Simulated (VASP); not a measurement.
A cell of SnSe2 (1T layered) near equilibrium:

```
SnSe2
1.0
    1.93632    -3.35380     0.00000
    1.93632     3.35380     0.00000
    0.00000     0.00000     6.89552
Sn Se
1 2
Direct
  0.00000   0.00000   0.00000
  0.33333   0.66667   0.23132
  0.66667   0.33333   0.76868
```

Method: PBE GGA, VASP's PBE PAW potentials (set 64) (plane waves; VASP).

Without a dispersion term in the relaxation, distances and binding between the weakly bound layers, chains or molecules are unreliable, and so is what depends on them. Unless said otherwise, spin-orbit coupling is left out, though it shifts the bands of the heavy elements here.

| run | ΔE (meV/atom) | σxx | σyy | σzz | largest shear component, with its sign (GPa) | largest force (eV/Å) | gap (eV) |
|---|---|---|---|---|---|---|---|
| as it is | 0.0 | 0.12 | 0.12 | 0.01 | 0.00 | 0.005 | 0.69 |
| after one change | 0.3 | 0.14 | 0.11 | 0.02 | 0.21 | 0.068 | 0.66 |
Stress is in GPa, positive when the cell is compressed; gaps are those on the k-mesh, and 0.00 means metallic.

Question: Which change was made?
A) atom 3 (Se) moved by -0.100 Å along y
B) biaxial strain of -1.0 % in the xy plane
C) atom 3 (Se) moved by 0.025 Å along y
D) uniaxial strain of -1.5 % along x

Answer: C, atom 3 (Se) moved by 0.025 Å along y

The compound is SnSe2 in the 1T layered structure.
